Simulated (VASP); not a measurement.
# H4CO in VASP: further runs, part 2 of 2

VASP 6.6.1. Earlier steps stand in the parts before.

## (4) Single point, PBE+D3(BJ)

The input, INCAR:

```
SYSTEM = H4CO
PREC = Accurate
ENCUT = 520
EDIFF = 1E-6
ISMEAR = -1
SIGMA = 0.05
LREAL = Auto
LASPH = .True.
NELM = 100
ALGO = Normal
ISIF = 2
LWAVE = .False.
LCHARG = .False.
GGA = PE
IVDW = 12
NBANDS = 66
```

The input, KPOINTS:

```
regular mesh
0
Gamma
  1 1 1
  0 0 0
```

The input, POSCAR:

```
H4CO
1.0
    7.6185600000      0.0000000000      0.0000000000
    0.0000000000      7.6185600000      0.0000000000
    0.0000000000      0.0000000000      7.6185600000
C O H
6 6 24
Direct
    0.2959614415      0.9186512937      0.5653824345
    0.7213830435      0.5829841860      0.5459824429
    0.2835575227      0.4055884577      0.8140514743
   -0.0250047253      0.3213993196      0.2000509283
    0.4636702999      0.7572822161      0.0793850806
    0.8334383401      0.0919596354      0.7863428259
    0.1729985719      0.8127126386      0.6623298891
    0.5967531922      0.4748535156      0.4335990003
    0.3108592700      0.2791472404      0.9592888945
   -0.1834861181      0.2337187080      0.2395072035
    0.3896668137      0.6099052839      0.1744686660
    0.6813492314      0.0646447623      0.9079668599
    0.2372495590      1.0314153856      0.4997794859
    0.1526666457      0.7116830477      0.5823672715
    0.3986055108      0.9566506006      0.6557800949
    0.3535970052      0.8421276462      0.4438240297
    0.6763089088      0.7180622060      0.5423859627
    0.6590878066      0.3549358409      0.4004956317
    0.7100816952      0.5365187122      0.6746813046
    0.8508169523      0.5876569850      0.4797757056
    0.3339476226      0.3322675151      0.6992660030
    0.3615250126      0.3589260963      1.0451187626
    0.1411159064      0.4241746472      0.7791104881
    0.3467584425      0.5319377940      0.8274529570
    0.0365685904      0.3429913264      0.3352733325
   -0.2669402092      0.2446394069      0.1441085980
    0.0768386677      0.2531974546      0.1236191616
   -0.0488412508      0.4559654318      0.1459724672
    0.3827363701      0.7724294355     -0.0329852361
    0.4547316028      0.5763031334      0.2741725470
    0.4545347152      0.8729077411      0.1645061534
    0.6014391171      0.7402973790      0.0477255544
    0.8515519993      0.2427361601      0.7920263147
    0.6126748362     -0.0366079679      0.8804682250
    0.9569918725      0.0230227235      0.8209031628
    0.7915800361      0.0590269027      0.6562263735
```

Potentials or basis: VASP PAW PBE potentials, release 64 (C, O, H).

Command:

```bash
$ cat potpaw_PBE.64/C/POTCAR potpaw_PBE.64/O/POTCAR potpaw_PBE.64/H/POTCAR > POTCAR
$ mpirun -np 1 vasp_gam > vasp.out
```

OUTCAR:

```text
SYSTEM = H4CO
   PREC = Accurate
   ENCUT = 520
   EDIFF = 1E-6
   ISMEAR = -1
   LREAL = Auto
   LASPH = .True.
   NELM = 100
   ISIF = 2
   GGA = PE
   IVDW = 12
 IVDW          = 12

 ion  position               nearest neighbor table
   1  0.296  0.919  0.565-  15 1.08  13 1.09  16 1.18   7 1.44
   2  0.721  0.583  0.546-  19 1.05  17 1.09  20 1.11   8 1.52
   3  0.284  0.406  0.814-  24 1.08  21 1.11  23 1.13   9 1.48
   4  0.975  0.321  0.200-  27 1.10  28 1.12  25 1.14  10 1.41
   5  0.464  0.757  0.079-  29 1.06  32 1.08  31 1.10  11 1.45
   6  0.833  0.092  0.786-  36 1.07  35 1.11  33 1.16  12 1.50
   7  0.173  0.813  0.662-  14 0.99   1 1.44
   8  0.597  0.475  0.434-  18 1.06   2 1.52
   9  0.311  0.279  0.959-  22 0.97   3 1.48
  10  0.817  0.234  0.240-  26 0.97   4 1.41
  11  0.390  0.610  0.174-  30 0.94   5 1.45
  12  0.681  0.065  0.908-  34 0.96   6 1.50
  13  0.237  0.031  0.500-   1 1.09
  14  0.153  0.712  0.582-   7 0.99
  15  0.399  0.957  0.656-   1 1.08
  16  0.354  0.842  0.444-   1 1.18
  17  0.676  0.718  0.542-   2 1.09
[... 17 lines left out ...]
  35  0.957  0.023  0.821-   6 1.11
  36  0.792  0.059  0.656-   6 1.07

  LATTYP: Found a simple cubic cell.
 ALAT       =     7.6185600000

  Lattice vectors:

 A1 = (   7.6185600000,   0.0000000000,   0.0000000000)
 A2 = (   0.0000000000,   7.6185600000,   0.0000000000)
 A3 = (   0.0000000000,   0.0000000000,   7.6185600000)

Analysis of symmetry for initial positions (statically):
=====================================================================
 Subroutine PRICEL returns:
 Original cell was already a primitive cell.

 Routine SETGRP: Setting up the symmetry group for a
 simple cubic supercell.

 Subroutine GETGRP returns: Found  1 space group operations
 (whereof  1 operations were pure point group operations)
 out of a pool of 48 trial point group operations.

The static configuration has the point symmetry C_1 .

Analysis of symmetry for dynamics (positions and initial velocities):
=====================================================================
[... 180 lines left out ...]
   LHFCALC =     F    Hartree Fock is set to
   AEXX    =    0.0000 exact exchange contribution
   IVDW    =    12    specifies the selected vdW correction
   LEPSILON=     F    determine dielectric tensor
   LRPA    =     F    only Hartree local field effects (RPA)
 non-spin polarized calculation
  energy-cutoff  :      520.00
  volume of cell :      442.20
 maximum number of plane-waves:      5919
 NGX is ok and might be reduce to    60
   NGX = 29   NGY = 29   NGZ = 29

 number of electron      84.0000011 magnetization

 Free energy of the ion-electron system (eV)
  ---------------------------------------------------
  ext. energy  EPLUGINS =         0.00000000
  ---------------------------------------------------
  free energy    TOTEN  =      -181.11557970 eV

  energy without entropy =     -181.11557970  energy(sigma->0) =     -181.11557970

 E-fermi :  -1.8249     XC(G=0):  -6.0355

 val. band max:       -3.0389725830   @ k =   0.0000   0.0000   0.0000
 cond. band min:       1.1928594137   @ k =   0.0000   0.0000   0.0000
 fundamental gap:      4.2318319967
 Fermi energy:        -1.8249268903

 k-point     1 :       0.0000    0.0000    0.0000
  band No.  band energies     occupation
      1     -22.9952      2.00000
      2     -22.8816      2.00000
      3     -22.5991      2.00000
      4     -22.3235      2.00000
      5     -22.0980      2.00000
      6     -21.8851      2.00000
[... 46 lines left out ...]
     53       4.3473      0.00000
     54       4.6854      0.00000
 [bands above 54 left out]

------------------------ aborting loop because EDIFF is reached ----------------------------------------

 Edisp (eV)   -1.09443

 E8    (eV) :    -0.2337

  FORCE on cell =-STRESS in cart. coord.  units (eV):
  Direction    XX          YY          ZZ          XY          YZ          ZX
  --------------------------------------------------------------------------------------
  -------------------------------------------------------------------------------------
  Total      -2.31325    -6.65620    -1.24848     0.40125    -1.86123     2.95486
  in kB      -8.38135   -24.11673    -4.52350     1.45382    -6.74362    10.70605
  external pressure =      -12.34 kB  Pullay stress =        0.00 kB

 VOLUME and BASIS-vectors are now :
 -----------------------------------------------------------------------------
  energy-cutoff  :      520.00
  volume of cell :      442.20
      direct lattice vectors                 reciprocal lattice vectors
     7.618560000  0.000000000  0.000000000     0.131258401  0.000000000  0.000000000
     0.000000000  7.618560000  0.000000000     0.000000000  0.131258401  0.000000000
     0.000000000  0.000000000  7.618560000     0.000000000  0.000000000  0.131258401

 POSITION                                       TOTAL-FORCE (eV/Angst)
 -----------------------------------------------------------------------------------
      2.25480      6.99880      4.30740         0.581281     -1.332425     -1.908041
      5.49590      4.44150      4.15960        -0.921924     -0.436186     -3.199407
      2.16030      3.09000      6.20190        -0.805057     -2.317325     -0.938866
      7.42806      2.44860      1.52410         0.959795      1.490526      1.738223
      3.53250      5.76940      0.60480        -0.133521     -0.612577      2.142712
      6.34960      0.70060      5.99080        -1.053807      1.614710      1.356316
[... 28 lines left out ...]
      7.29090      0.17540      6.25410        -0.506735      0.075137      0.172318
      6.03070      0.44970      4.99950        -0.053038     -0.254190     -0.935233
 -----------------------------------------------------------------------------------
    total drift:                                0.006328     -0.004124      0.001036

  FREE ENERGIE OF THE ION-ELECTRON SYSTEM (eV)
  ---------------------------------------------------
  free  energy   TOTEN  =      -182.2100053391 eV

  energy  without entropy=     -182.2100053390  energy(sigma->0) =     -182.21000534
```

OSZICAR:

```text
N       E                     dE             d eps       ncg     rms          rms(c)
DAV:   1     0.618309999077E+03    0.61831E+03   -0.41381E+04   132   0.111E+03
DAV:   2    -0.117762926554E+03   -0.73607E+03   -0.70070E+03   166   0.265E+02
DAV:   3    -0.196502637851E+03   -0.78740E+02   -0.78216E+02   168   0.929E+01
DAV:   4    -0.198305022260E+03   -0.18024E+01   -0.17966E+01   168   0.158E+01
DAV:   5    -0.198345502452E+03   -0.40480E-01   -0.40460E-01   168   0.220E+00    0.237E+01
DAV:   6    -0.183682219923E+03    0.14663E+02   -0.29505E+01   160   0.184E+01    0.114E+01
DAV:   7    -0.181534548637E+03    0.21477E+01   -0.33428E+00   168   0.634E+00    0.574E+00
DAV:   8    -0.181118718137E+03    0.41583E+00   -0.10526E+00   176   0.475E+00    0.108E+00
DAV:   9    -0.181106895936E+03    0.11822E-01   -0.16677E-01   168   0.203E+00    0.559E-01
DAV:  10    -0.181114439413E+03   -0.75435E-02   -0.44306E-02   152   0.765E-01    0.297E-01
DAV:  11    -0.181114766711E+03   -0.32730E-03   -0.83847E-03   160   0.425E-01    0.167E-01
DAV:  12    -0.181115686212E+03   -0.91950E-03   -0.32917E-03   136   0.281E-01    0.648E-02
DAV:  13    -0.181115653052E+03    0.33160E-04   -0.80305E-04   160   0.121E-01    0.321E-02
DAV:  14    -0.181115611543E+03    0.41510E-04   -0.12768E-04   152   0.533E-02    0.153E-02
DAV:  15    -0.181115584142E+03    0.27401E-04   -0.26432E-05   136   0.298E-02    0.683E-03
DAV:  16    -0.181115580900E+03    0.32417E-05   -0.13176E-05   160   0.164E-02    0.562E-03
DAV:  17    -0.181115579807E+03    0.10925E-05   -0.22480E-06   128   0.787E-03    0.146E-03
DAV:  18    -0.181115579701E+03    0.10686E-06   -0.76215E-07   120   0.372E-03
   1 F= -.18221001E+03 E0= -.18221001E+03  d E =-.720678E-10
```

stdout:

```text
POSCAR found type information on POSCAR C O H
 POSCAR found :  3 types and      36 ions
 scaLAPACK will be used
 LDA part: xc-table for (Slater+PW92), standard interpolation
 POSCAR, INCAR and KPOINTS ok, starting setup
 FFT: planning ... GRIDC
 FFT: planning ... GRID_SOFT
 FFT: planning ... GRID
 WAVECAR not read
 entering main loop
```

It took 58 s on 1 thread of Intel Xeon Platinum 8488C (Sapphire Rapids), shared host; peak memory 0.51 GiB.

What came out:

| Property | Result |
| --- | --- |
| Free energy | -182.2100 eV |
| Pressure | -1.2 GPa |
| Largest force | 3.358 eV/Å |
| Band gap on the k mesh | 4.23 eV, direct |
| Dispersion energy per atom | -0.030 eV |

Forces in eV/Å, atoms in the order of the input:
```
C    0.581 -1.332 -1.908
C   -0.922 -0.436 -3.199
C   -0.805 -2.317 -0.939
C    0.960  1.491  1.738
C   -0.134 -0.613  2.143
C   -1.054  1.615  1.356
O   -0.032 -0.816 -1.164
O    1.766 -0.997  0.455
O   -0.134  1.572 -0.763
O   -0.700 -0.495  0.358
O   -1.437  0.402 -2.336
O    1.730  1.085 -0.109
H   -0.400  0.511  0.324
H   -0.151  0.637  0.874
H    0.459  0.363  0.105
H   -0.425  0.678  1.745
H   -0.489  0.320 -0.094
H   -0.656  2.362  0.451
H    0.491 -0.726  1.721
H   -0.060 -0.425  0.630
H    0.236  0.534 -0.087
H    0.050 -0.007  0.714
H    0.430  0.061  0.719
H    0.253  0.199  0.292
H   -0.245 -0.016 -1.045
H    0.039 -0.376 -0.524
H   -0.529 -0.284 -0.321
H    0.151 -0.496  0.003
H   -0.569  0.308 -1.036
H    1.660 -0.429  1.672
H   -0.026  0.409 -0.177
H    0.514 -0.297 -0.255
H    0.110 -1.625 -0.099
H   -0.103 -0.678 -0.482
H   -0.507  0.075  0.172
H   -0.053 -0.254 -0.935
```

As with any semilocal functional, this PBE gap is likely too small.
